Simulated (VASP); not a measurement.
Computed with LDA (Ceperley-Alder, Perdew-Zunger), VASP's LDA PAW potentials (set 64) (plane waves; VASP).

Input for VASP

File KPOINTS:
```
Automatic mesh
0
Gamma
12 12 7
0 0 0
```

### INCAR
```
# general
SYSTEM =TiS2
PREC   =Accurate
ENCUT  =520   # plane-wave cut-off (eV)
LREAL  =.FALSE.   # projection in real space or not
LASPH  =.TRUE.

# electronic loop
EDIFF  =1E-7   # SCF stop (eV)
NELM   =100   # most electronic steps
ALGO   =Normal
LMAXMIX=4   # l cut-off of mixed one-centre charges

# smearing
ISMEAR =-5   # tetrahedra, Bloechl

# ions
ISIF   =2   # forces and stress, cell fixed

# output
LWAVE  =.FALSE.
LCHARG =.TRUE.
LORBIT =11
NEDOS  =601

# other
LEFG   =.TRUE.
```

File POSCAR:
```
TiS2
1
    1.6554682877    -2.8673555250     0.0000000000
    1.6554682877     2.8673555250     0.0000000000
    0.0000000000     0.0000000000     5.4355355562
Ti S
1 2
Direct
  0.0000000000   0.0000000000   0.0000000000
  0.3333330000   0.6666670000   0.2620471397
  0.6666670000   0.3333330000   0.7379528603
```

POTCAR, in this order: Ti_sv S (LDA.64 set). Program: vasp_std.

What VASP printed:

### OSZICAR
```
       N       E                     dE             d eps       ncg     rms          rms(c)
DAV:   1     0.205124082494E+03    0.20512E+03   -0.12073E+04  3584   0.153E+03
DAV:   2    -0.381357111738E+01   -0.20894E+03   -0.20748E+03  3928   0.392E+02
DAV:   3    -0.247694052192E+02   -0.20956E+02   -0.20813E+02  5576   0.108E+02
DAV:   4    -0.253242366300E+02   -0.55483E+00   -0.55466E+00  4544   0.184E+01
DAV:   5    -0.253460934983E+02   -0.21857E-01   -0.21856E-01  5784   0.321E+00    0.156E+01
DAV:   6    -0.231645155800E+02    0.21816E+01   -0.39010E+01  4856   0.517E+01    0.110E+01
DAV:   7    -0.222823169570E+02    0.88220E+00   -0.19921E+01  5128   0.326E+01    0.603E+00
DAV:   8    -0.220780688517E+02    0.20425E+00   -0.33483E+00  4624   0.147E+01    0.244E+00
DAV:   9    -0.220294849653E+02    0.48584E-01   -0.36381E-01  4648   0.515E+00    0.559E-01
DAV:  10    -0.220287286038E+02    0.75636E-03   -0.15522E-02  4280   0.117E+00    0.313E-01
DAV:  11    -0.220307323602E+02   -0.20038E-02   -0.10946E-02  5520   0.738E-01    0.274E-01
DAV:  12    -0.220290236101E+02    0.17088E-02   -0.61797E-03  5232   0.547E-01    0.666E-02
DAV:  13    -0.220290421900E+02   -0.18580E-04   -0.82684E-05  4048   0.829E-02    0.309E-02
DAV:  14    -0.220289586253E+02    0.83565E-04   -0.75169E-05  5736   0.611E-02    0.807E-03
DAV:  15    -0.220289521796E+02    0.64457E-05   -0.19290E-06  3824   0.105E-02    0.395E-03
DAV:  16    -0.220289436766E+02    0.85030E-05   -0.14655E-06  4928   0.783E-03    0.149E-03
DAV:  17    -0.220289446161E+02   -0.93950E-06   -0.40235E-08  2360   0.176E-03    0.130E-03
DAV:  18    -0.220289447809E+02   -0.16475E-06   -0.73465E-09  2280   0.778E-04    0.769E-04
DAV:  19    -0.220289456873E+02   -0.90646E-06   -0.14347E-08  2240   0.105E-03    0.370E-04
DAV:  20    -0.220289457432E+02   -0.55840E-07   -0.23066E-09  2016   0.370E-04
   1 F= -.22028946E+02 E0= -.22028946E+02  d E =0.000000E+00
```

**OUTCAR**
```
------------------------ aborting loop because EDIFF is reached ----------------------------------------
  FORCE on cell =-STRESS in cart. coord.  units (eV):
  Direction    XX          YY          ZZ          XY          YZ          ZX
  --------------------------------------------------------------------------------------
  Total        0.1130765      0.1130766     -0.0140538      0.0000000      0.0000000      0.0000000
  in kB        3.5108183      3.5108191     -0.4363457      0.0000000      0.0000000      0.0000000
  external PRESSURE =       2.1950972 kB  Pullay stress =       0.0000000 kB
  volume of cell :       51.60
      direct lattice vectors                 reciprocal lattice vectors
     1.655468288 -2.867355525  0.000000000     0.302029343 -0.174376702  0.000000000
     1.655468288  2.867355525  0.000000000     0.302029343  0.174376702  0.000000000
     0.000000000  0.000000000  5.435535556     0.000000000  0.000000000  0.183974512
  FREE ENERGIE OF THE ION-ELECTRON SYSTEM (eV)
  ---------------------------------------------------
  free  energy   TOTEN  =       -22.0289457432 eV

  energy  without entropy=      -22.0289457432  energy(sigma->0) =      -22.02894574

 total charge

# of ion       s       p       d       tot
------------------------------------------
    1        2.199   6.216   1.910  10.325
    2        1.357   2.368   0.000   3.725
    3        1.357   2.368   0.000   3.725
--------------------------------------------------
tot          4.912  10.952   1.910  17.774

 Electric field gradients after diagonalization (V/A^2)
 (convention: |V_zz| > |V_xx| > |V_yy|)
----------------------------------------------------------------------
 ion       V_xx      V_yy      V_zz     asymmetry (V_yy - V_xx)/ V_zz
----------------------------------------------------------------------
   1      12.978    12.974   -25.951       0.000
   2       1.421     1.421    -2.843       0.000
   3       1.421     1.421    -2.843       0.000
```
(Selected blocks of OUTCAR.)

For a metal the tetrahedron method with Blöchl corrections gives inexact stress and forces.

The compound is TiS2 in the 1T layered structure. It was relaxed first, which changed the volume by -10 %.
